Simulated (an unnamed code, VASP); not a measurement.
# InS in two plane-wave programs, part 3 of 3

Aim: how closely do two programs agree when they are given the same cell, functional and k mesh? The cell is taken from a series of runs on this material, whose earlier steps may have relaxed, scaled, displaced or heated it; both programs get it as it stands.

VASP 6.6.1 and the unnamed code.

So far: The starting structure; VASP: zone-centre phonons, PBEsol, pair 1; the unnamed code: zone-centre phonons, PBEsol, pair 1; Comparison.

**5. The unnamed code: zone-centre phonons, PBEsol, pair 2**

Level of this step: the unnamed code beside VASP: Kohn-Sham DFT, plane waves, PBEsol (unnamed code).

Second derivatives magnify differences that forces hide, and they need a tight electronic threshold.

The cell is taken from a series of runs on this material, whose earlier steps may have relaxed, scaled, displaced or heated it; both programs get it as it stands.

Input file input.yaml:

```yaml
crystal:
  lattice:
    - [3.844201171, 0.0, 0.0]
    - [-1.9221005855, 3.3624676301, 0.0]
    - [0.0, 0.0, 33.7]
  atoms:
    - { symbol: In, position: [0.3339391231, 0.6678782462, 0.3676339452] }
    - { symbol: In, position: [0.3339391231, 0.6678782462, 0.2851850459] }
    - { symbol: S, position: [0.6660608769, 0.3321217538, 0.4025424996] }
    - { symbol: S, position: [0.6660608769, 0.3321217538, 0.2502764915] }
  periodic: [true, true, false]
kpoints:
  mp_grid: { grid: [9, 9, 1] }
hamiltonian:
  xc: pbesol
  pseudopotentials: { kind: paw, paw: { folder: soft_1 }, xc_functional: pbe }
scf:
  occupations: { method: fixed }
output:
  eigenvalues: true
phonons:
  method: dfpt
```

Run with:

```sh
dft run input.yaml --threads 4 --pin off --max-ram 16384MiB --backend cpu --events-out ev --progress --plain --runs-dir out
```

Numbers of over 12 decimals in the logs are rounded to 6 here.

What it wrote:

```text
[...]
Crystal: 4 atoms, lattice volume = 435.606 Å³
Basis set: ecut = 420 eV, 8565 PW (Γ), exchange–correlation on 54×54×480 points (8 copies of the dense FFT grid, shifted against one another)
Bands: 23, of which v1, the nominal top of the filled ones, is band 19 counted from 1 (18 counted from 0)
Symmetry: 4 space group operations
[...]
k-point 1: bands = [... 15 lower, -7.6722, -7.2566, -7.1759, -6.4007, -4.0449, -2.6466, -1.5434, -0.6852]
  k-point 2: bands = [... 15 lower, -8.2506, -7.5819, -7.4667, -6.4021, -3.4119, -2.9218, -1.3815, -1.1127]
  k-point 24: bands = [... 15 lower, -8.8440, -8.6629, -8.0114, -6.7381, -3.2219, -2.9330, -1.9256, -0.8959]
[...]
ASR residual: 5.105e-5 → 0.000e0 eV/Å²; symmetrization residual: 5.447e-6 eV/Å²
[...]
ASR residual per site (eV/Å²): 3.31e-5 3.09e-5 5.10e-5 4.40e-5
[...]
[key lines of the parts left out:]
SCF converged after 11 iterations
Free energy (F): -12822.800632 eV
Fermi energy:    -6.368593 eV
```

It took 98 s on 4 threads of Arm Neoverse V1, shared host; peak memory 1.4 GiB.

**6. VASP: zone-centre phonons, PBEsol, pair 2**

The same cell, functional and mesh now go to VASP, with its own data sets.

Input file INCAR:

```
SYSTEM = InS
PREC = Accurate
ENCUT = 500
EDIFF = 1E-08
NELM = 120
ISMEAR = 0
SIGMA = 0.01
LREAL = .FALSE.
ALGO = Normal
GGA = PS
NBANDS = 25
LORBIT = 11
LWAVE = .FALSE.
LCHARG = .FALSE.
ISIF = 2
IBRION = 8
LASPH = .TRUE.
GGA_COMPAT = .FALSE.
EFERMI = MIDGAP
NELMDL = -8
KPAR = 2
```

Input file POSCAR:

```
InS
1.0
    3.8442011710      0.0000000000      0.0000000000
   -1.9221005855      3.3624676301      0.0000000000
    0.0000000000      0.0000000000     33.7000000000
In S
2 2
Direct
    0.3339391231      0.6678782462      0.3676339452
    0.3339391231      0.6678782462      0.2851850459
    0.6660608769      0.3321217538      0.4025424996
    0.6660608769      0.3321217538      0.2502764915
```

Input file KPOINTS:

```
Automatic mesh
0
Gamma
9 9 1
0 0 0
```

Potentials, in the order of the species: In_d and S (PBE family, release 64).

Run with:

```sh
mpirun -np 2 vasp_std
```

What it wrote:

```text
[banner, memory and clock lines left out]
running    2 mpi-ranks, on    1 nodes
[...]
[... a notice as in an earlier step ...]

 LDA part: xc-table for (Slater+PW92), standard interpolation
 POSCAR, INCAR and KPOINTS ok, starting setup
[...]
entering main loop
       N       E                     dE             d eps       ncg     rms          rms(c)
DAV:   1     0.307596758552E+03    0.30760E+03   -0.14745E+04  1378   0.114E+03
DAV:   2     0.211645617746E+02   -0.28643E+03   -0.28169E+03  1504   0.291E+02
DAV:   3    -0.164409479055E+02   -0.37606E+02   -0.37361E+02  1715   0.128E+02
DAV:   4    -0.174945036128E+02   -0.10536E+01   -0.10513E+01  1566   0.276E+01
[...]
DAV:  30    -0.167933418843E+02   -0.35082E-07    0.44401E-11   966   0.959E-05    0.578E-05
DAV:  31    -0.167933419064E+02   -0.22124E-07    0.16767E-10   950   0.685E-05    0.102E-05
DAV:  32    -0.167933419129E+02   -0.64447E-08    0.27211E-10   895   0.428E-05
   1 F= -.16793342E+02 E0= -.16793342E+02  d E =0.000000E+00
[...]
RMM:  11    -0.102771322371E+00    0.16014E-06   -0.92451E-07  2553   0.973E-05    0.265E-05
RMM:  12    -0.102771307636E+00    0.14735E-07   -0.30011E-07  2550   0.387E-05    0.197E-05
RMM:  13    -0.102771309918E+00   -0.22815E-08   -0.45821E-08  2443   0.193E-05    0.898E-06
 first order change of Fermi-energy  -0.36861E-01
 force on displaced ion       3 direction 2 :  -0.000  -5.807   0.063
 Linear response progress:
  Degree of freedom:   6/  6
       N       E                     dE             d eps       ncg     rms          rms(c)
RMM:   1    -0.138623205108E+00   -0.13862E+00    0.27108E-02  2481   0.191E+00
RMM:   2    -0.135535077650E+00    0.30881E-02   -0.40172E-03  2021   0.627E-01    0.201E-01
RMM:   3    -0.135659130983E+00   -0.12405E-03   -0.14161E-03  2340   0.268E-01    0.660E-02
RMM:   4    -0.135691778192E+00   -0.32647E-04   -0.18334E-04  2359   0.801E-02    0.344E-02
[...]
RMM:  16    -0.135658587943E+00    0.38408E-07    0.10903E-07  2367   0.691E-05    0.508E-05
RMM:  17    -0.135658665124E+00   -0.77181E-07   -0.41651E-08  2358   0.499E-05    0.367E-05
RMM:  18    -0.135658660637E+00    0.44869E-08    0.38524E-09  2357   0.277E-05    0.717E-06
 first order change of Fermi-energy  -0.73726E+00
 force on displaced ion       3 direction 3 :   0.000   0.053  -7.154
 Linear response finished
```

From OUTCAR (step 6):

```text
  Total       -0.1841618     -0.5327128     -0.0274990      0.0000000      0.0000000      0.0000000
  in kB       -0.6773546     -1.9593390     -0.1011424      0.0000000      0.0000000      0.0000000
  external PRESSURE =      -0.9126120 kB  Pullay stress =       0.0000000 kB

 POSITION                                       TOTAL-FORCE (eV/Angst)
 -----------------------------------------------------------------------------------
      0.00000      2.24572     12.38926         0.000000     -0.000069     -0.008515
      0.00000      2.24572      9.61074         0.000000     -0.000069      0.008515
      1.92210      1.11675     13.56568        -0.000000      0.000069      0.006791
      1.92210      1.11675      8.43432        -0.000000      0.000069     -0.006791
 -----------------------------------------------------------------------------------
    total drift:                               -0.000001      0.000531     -0.000150

[... 1 part as in an earlier step ...]

[... 1 further part left out ...]
```

**7. Side by side**

Compared:

| quantity | unnamed code | VASP | difference |
| --- | --- | --- | --- |
| optical mode 1 (cm⁻¹) | 42.1 | 42.3 | -0.2 |
| optical mode 2 (cm⁻¹) | 42.4 | 43.2 | -0.8 |
| optical mode 3 (cm⁻¹) | 134.6 | 134.5 | +0.02 % |
| optical mode 4 (cm⁻¹) | 248.2 | 247.2 | +0.37 % |
| optical mode 5 (cm⁻¹) | 248.5 | 247.4 | +0.44 % |
| optical mode 6 (cm⁻¹) | 250.3 | 249.3 | +0.39 % |
| optical mode 7 (cm⁻¹) | 250.6 | 249.5 | +0.44 % |
| optical mode 8 (cm⁻¹) | 278.4 | 278.3 | +0.04 % |
| optical mode 9 (cm⁻¹) | 286.5 | 287.2 | -0.25 % |

Modes are paired by rising frequency, not by their patterns, so a pair may set unlike modes beside each other; they are those without the splitting of longitudinal modes. Where the cell holds vacuum, a pressure given here is an average over it and none of the material.

**8. Results**

| Property | Result |
| --- | --- |
| r.m.s. difference of the optical zone-centre modes, each program's sorted by frequency (zone-centre phonons, PBEsol, pair 1) | 0.76 cm⁻¹ |
| r.m.s. difference of the optical zone-centre modes, each program's sorted by frequency (zone-centre phonons, PBEsol, pair 2) | 0.77 cm⁻¹ |

What this shows: The r.m.s. difference of the optical zone-centre modes, each program's sorted by frequency is 0.76 cm⁻¹ (zone-centre phonons, PBEsol, pair 1). How closely two codes agree says nothing of how well the functional describes the real material.

[Lines on the potential files, build, host, timing and source positions are cut from VASP's logs without a mark.]

[Logs are printed without paths, hosts, clocks, repeated set-up lines and the standing remarks that a program may print on its own settings, such as how far it seeks lower states.]

[Hosts, paths, dates, database ids (printed as entryN), source tags and the programs' standing remarks are cut or masked in the printed files.]

[VASP runs that did not converge can be left out without a line of their own.]
